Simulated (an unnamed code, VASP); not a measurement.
# Cross-check of ReOs2 (Os-Re-Os stack, (111) layers) between VASP and the unnamed code, part 2 of 2

Wanted: the spread between two codes on one cell, functional and k mesh. Of the first pair: The structure shown is the start of the unnamed-code relaxation below; VASP solves that cell, so the two are compared at the walk's first step.

VASP 6.6.1 and the unnamed code.

So far. Step 3 (VASP: single point, PBE, start cell, pair 1): The run ends at a pressure of -4.32 GPa, with forces up to 1.2 eV/Å.

**6. VASP: single point, PBE, relaxed cell, pair 2**

Level of this step: PBE; plane waves and PAW (Os, Re) (VASP).

The same cell, functional, mesh and smearing now go to VASP, with its own data sets.

File INCAR:

```
SYSTEM = ReOs2
PREC = Accurate
ENCUT = 520
EDIFF = 1E-06
NELM = 120
ISMEAR = 0
SIGMA = 0.1
LREAL = .FALSE.
ALGO = Normal
GGA = PE
NBANDS = 17
LASPH = .TRUE.
LORBIT = 11
LWAVE = .FALSE.
LCHARG = .FALSE.
ISIF = 2
LDIPOL = .TRUE.
IDIPOL = 3
DIPOL = 0.5 0.5 0.236
LVHAR = .TRUE.
GGA_COMPAT = .FALSE.
NELMDL = -8
KPAR = 2
```

File POSCAR:

```
ReOs2
1.0
    2.6999511590     -0.0000028344      0.0000000000
   -1.3499731248      2.3382277099      0.0000000000
    0.0000000000      0.0000000000     32.7808944788
Os Re
2 1
Direct
    0.0000000000      0.0000000000      0.1698692862
    0.6666666667      0.3333333333      0.3026757815
    0.3333333333      0.6666666667      0.2362725338
```

File KPOINTS:

```
Automatic mesh
0
Gamma
9 9 1
0 0 0
```

The projector-augmented-wave data sets are Os and Re (PBE family, release 64).

The run is started by

```console
> mpirun -np 2 vasp_std
```

Numbers of over 12 decimals in the logs are rounded to 6 here.

The program printed:

```text
[... set-up lines as in an earlier step ...]
 entering main loop
       N       E                     dE             d eps       ncg     rms          rms(c)
DAV:   1     0.122645061473E+03    0.12265E+03   -0.83602E+03   609   0.104E+03
DAV:   2    -0.224329145552E+02   -0.14508E+03   -0.13546E+03   693   0.304E+02
DAV:   3    -0.340830463879E+02   -0.11650E+02   -0.10766E+02   704   0.797E+01
DAV:   4    -0.348188316421E+02   -0.73579E+00   -0.64057E+00   664   0.162E+01
[...]
DAV:  24    -0.329000448674E+02   -0.67900E-05   -0.33023E-07   287   0.754E-03    0.129E-03
DAV:  25    -0.329000472011E+02   -0.23337E-05   -0.10762E-07   268   0.848E-03    0.707E-04
DAV:  26    -0.329000477482E+02   -0.54706E-06   -0.50197E-08   237   0.444E-03
   1 F= -.32900048E+02 E0= -.32892553E+02  d E =-.149901E-01
```

OUTCAR, selected parts (step 6):

```text
  Total       -0.0157708     -0.0157708     -0.0727325     -0.0000000      0.0000000     -0.0000000
  in kB       -0.1220961     -0.1220961     -0.5630878     -0.0000000      0.0000000     -0.0000000
  external PRESSURE =      -0.2690933 kB  Pullay stress =       0.0000000 kB

 POSITION                                       TOTAL-FORCE (eV/Angst)
 -----------------------------------------------------------------------------------
      0.00000      0.00000      5.56847        -0.000000     -0.000000      0.007967
      1.34998      0.77941      9.92198         0.000000      0.000000     -0.007967
      0.00000      1.55882      7.74522         0.000000     -0.000000      0.000000
 -----------------------------------------------------------------------------------
    total drift:                               -0.000000     -0.000000     -0.000043

  FREE ENERGIE OF THE ION-ELECTRON SYSTEM (eV)
  ---------------------------------------------------
  free  energy   TOTEN  =       -32.9000477482 eV

  energy  without entropy=      -32.8850576555  energy(sigma->0) =      -32.89255270

[... 1 part as in an earlier step ...]

[... 2 further parts left out ...]
[key lines of the parts left out:]
E-fermi :  -2.3929
```

The run ends at a pressure of -0.03 GPa, with forces up to 0.0080 eV/Å.

**7. Differences**

What differs besides the data sets and the points named for the pairs above, as far as they apply: the data sets hold 47 valence electrons in the unnamed code (on its default PAW (the set named soft_2) files) and 23 in VASP. Total energies have different zeros and are not compared.

The largest component of a force difference here is 8 meV/Å. Where the cell holds vacuum, a pressure given here is an average over it and none of the material.

**8. The unnamed code: relaxation, PBE**

The two programs are compared at the cell with which this relaxation starts, whose forces are those of its first step.

The structure compared here is the start of the unnamed-code relaxation; VASP solves that cell, so the two are compared at the walk's first step.

File input.yaml:

```yaml
crystal:
  lattice:
    - [2.699951159, -2.8344e-06, 0.0]
    - [-1.3499731248, 2.3382277099, 0.0]
    - [0.0, 0.0, 32.7808944788]
  atoms:
    - { symbol: Os, position: [0.0, 0.0, 0.1698692862] }
    - { symbol: Re, position: [0.3333333333, 0.6666666667, 0.2362725338] }
    - { symbol: Os, position: [0.6666666667, 0.3333333333, 0.3026757815] }
  periodic: [true, true, false]
kpoints:
  mp_grid: { grid: [12, 12, 1] }
hamiltonian:
  xc: pbe
scf:
  occupations: { method: gaussian, width: 0.1 }
output:
  forces: true
  stress: true
  eigenvalues: true
  write_density: true
  write_potential: true
  elf: true
  volumetric_format: npy
relax:
  adjacent_minimum: "off"
  f_tol: 0.005
  max_steps: 80
  cell: { stress_2d_tol: 0.02 }
```

The run is started by

```console
> dft run input.yaml --threads 4 --pin off --max-ram 8192MiB --backend cpu --events-out ev --progress --plain --runs-dir out
```

The program printed:

```text
[...]
Crystal: 3 atoms, lattice volume = 206.949 Å³
Basis set: ecut = 420 eV, 4123 PW (Γ), exchange–correlation on 40×40×450 points (8 copies of the dense FFT grid, shifted against one another)
Bands: 29, of which v1, the nominal top of the filled ones, is band 24 counted from 1 (23 counted from 0)
Symmetry: 12 space group operations
[...]
k-points: 19 of 144
[...]
--- Relaxed structure (3 steps of the walk, 3 accepted, 1 SCFs on fresh bases) ---
[...]
cell:  # Å, volume = 207.4448 Å³
    - [2.703184, -2.837815110633093e-6, 0]
    - [-1.351589, 2.341027, 0]
    - [0, 0, 32.7808944788]
  atoms:
    - { symbol: Os, position: [1.1201879931269145e-19, 0, 0.169994] }
    - { symbol: Re, position: [0.333333, 0.666667, 0.236273] }
    - { symbol: Os, position: [0.666667, 0.333333, 0.302551] }
[key lines of the parts left out:]
SCF converged after 7 iterations
Free energy (F): -33635.053491 eV
Fermi energy:    -5.259398 eV
P = ½ c Tr σ = 0.0044 N/m
```

Wall time 3.7 s (4 threads of AMD EPYC 9R45 (Zen 5), shared host); peak memory 0.63 GiB.

**9. VASP: single point, PBE, start cell, pair 3**

The same cell, functional, mesh and smearing now go to VASP, with its own data sets.

INCAR is that of step 6.

File POSCAR:

```
ReOs2
1.0
    2.6999510000     -0.0000030000      0.0000000000
   -1.3499730000      2.3382280000      0.0000000000
    0.0000000000      0.0000000000     32.7808940000
Os Re
2 1
Direct
    0.0000000000      0.0000000000      0.1698692842
    0.6666664719      0.3333331908      0.3026757904
    0.3333335281      0.6666668092      0.2362725373
```

File KPOINTS:

```
Automatic mesh
0
Gamma
12 12 1
0 0 0
```

The run is started by

```console
> mpirun -np 2 vasp_std
```

The program printed:

```text
[... set-up lines as in an earlier step ...]
 entering main loop
       N       E                     dE             d eps       ncg     rms          rms(c)
DAV:   1     0.122234639585E+03    0.12223E+03   -0.85849E+03   968   0.105E+03
DAV:   2    -0.236179313601E+02   -0.14585E+03   -0.13768E+03  1099   0.312E+02
DAV:   3    -0.342089595781E+02   -0.10591E+02   -0.10258E+02  1100   0.794E+01
DAV:   4    -0.348693621839E+02   -0.66040E+00   -0.56332E+00  1028   0.147E+01
[...]
DAV:  25    -0.328310918083E+02   -0.53494E-05   -0.18019E-07   472   0.489E-03    0.374E-03
DAV:  26    -0.328310946330E+02   -0.28247E-05   -0.23147E-07   453   0.642E-03    0.775E-04
DAV:  27    -0.328310949134E+02   -0.28042E-06   -0.29089E-08   420   0.337E-03
   1 F= -.32831095E+02 E0= -.32821035E+02  d E =-.201208E-01
```

From OUTCAR (step 9):

```text
  Total        0.2022493      0.2022493     -0.1902818     -0.0000000      0.0000000      0.0000000
  in kB        1.5657928      1.5657933     -1.4731420     -0.0000001      0.0000000      0.0000000
  external PRESSURE =       0.5528147 kB  Pullay stress =       0.0000000 kB

 POSITION                                       TOTAL-FORCE (eV/Angst)
 -----------------------------------------------------------------------------------
      0.00000      0.00000      5.56847        -0.000000      0.000000      0.034848
      1.34998      0.77941      9.92198         0.000000     -0.000000     -0.034848
      0.00000      1.55882      7.74523        -0.000000      0.000000      0.000000
 -----------------------------------------------------------------------------------
    total drift:                                0.000013      0.000013     -0.000054

  FREE ENERGIE OF THE ION-ELECTRON SYSTEM (eV)
  ---------------------------------------------------
  free  energy   TOTEN  =       -32.8310949134 eV

  energy  without entropy=      -32.8109741037  energy(sigma->0) =      -32.82103451

[... 3 further parts left out ...]
[key lines of the parts left out:]
E-fermi :  -2.3428
```

The run ends at a pressure of 0.06 GPa, with forces up to 0.035 eV/Å.

**10. Differences**

What differs besides the data sets and the points named for the pairs above, as far as they apply: the data sets hold 47 valence electrons in the unnamed code (on its default PAW (the set named soft_2) files) and 23 in VASP. Total energies have different zeros and are not compared.

The largest component of a force difference here is 9 meV/Å. Where the cell holds vacuum, a pressure given here is an average over it and none of the material.

**11. Results**

```json
{
  "r.m.s. force difference (single point, PBE, start cell, pair 1)": "1.7 % of the r.m.s. force",
  "r.m.s. force difference (single point, PBE, relaxed cell, pair 2)": "3.8 meV/Å",
  "r.m.s. force difference (single point, PBE, start cell, pair 3)": "4.2 meV/Å"
}
```

The r.m.s. force difference is 1.7 % of the r.m.s. force (single point, PBE, start cell, pair 1), within the 3 % picked in this series as the mark of a large difference. The data sets hold unlike numbers of valence electrons (47 in the unnamed code and 23 in VASP), so part of the differences may come from the potentials. 2 further pairs of this series are not shown here. How closely two codes agree says nothing of how well the functional describes the real material.

[Lines on the potential files, build, host, timing and source positions are cut from VASP's logs without a mark.]

[Logs are printed without paths, hosts, clocks, repeated set-up lines and the standing remarks that a program may print on its own settings, such as how far it seeks lower states.]

[Hosts, paths, dates, database ids (printed as entryN), source tags and the programs' standing remarks are cut or masked in the printed files.]

[VASP runs that did not converge can be left out without a line of their own.]
